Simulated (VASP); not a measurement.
**SrZrO3 (cubic perovskite): one PBE single-point calculation in two programs**

```cif
data_structure
_symmetry_space_group_name_H-M 'P 1'
_symmetry_Int_Tables_number 1
_cell_length_a 4.1477
_cell_length_b 4.1477
_cell_length_c 4.1477
_cell_angle_alpha 90.000
_cell_angle_beta 90.000
_cell_angle_gamma 90.000
_cell_volume 71.35
loop_
_atom_site_label
_atom_site_type_symbol
_atom_site_fract_x
_atom_site_fract_y
_atom_site_fract_z
_atom_site_occupancy
Sr1 Sr 0.00000 0.00000 0.00000 1
Zr1 Zr 0.50000 0.50000 0.50000 1
O1 O 0.50000 0.50000 0.00000 1
O2 O 0.50000 0.00000 0.50000 1
O3 O 0.00000 0.50000 0.50000 1
```

The two codes use different PAW datasets and cutoffs. VASP's cell holds 40 valence electrons and the unnamed code's 40. The unnamed code's stress includes a Pulay correction; VASP's doesn't.

Cutoffs: 520 eV in VASP, 420 eV in the unnamed code. k meshes: 6×6×6 and 6×6×6.

|  | VASP | unnamed code |
| --- | --- | --- |
| gap between bands v and c | 3.35 eV | 3.36 eV |
| least direct gap | 3.64 eV | 3.65 eV |
| pressure | 3.1 GPa | 2.8 GPa |

Band v is the last that the valence electrons fill when counted band by band, and c is the next. Levels in eV from the top of v, the unnamed code:

```json
{"point": "Γ", "v−1": "-0.29", "v": "-0.29", "c": "3.36", "c+1": "3.36"}
{"point": "X", "v−1": "-0.43", "v": "-0.43", "c": "3.79", "c+1": "5.89"}
{"point": "M", "v−1": "-0.73", "v": "-0.07", "c": "5.88", "c+1": "5.88"}
{"point": "R", "v−1": "0.00", "v": "0.00", "c": "6.13", "c+1": "6.13"}
```

VASP:

```csv
point,v−1,v,c,c+1
Γ,-0.29,-0.29,3.35,3.35
X,-0.44,-0.44,3.79,5.88
M,-0.74,-0.07,5.88,5.88
R,0.00,0.00,6.10,6.10
```

The PBE single point behind this (5 atoms in its input) needed 33 s of wall time on one MPI rank of Intel Xeon Platinum 8488C. Launch command: `mpirun -np 1 vasp_std`. The host was shared with other jobs, which can slow a run.
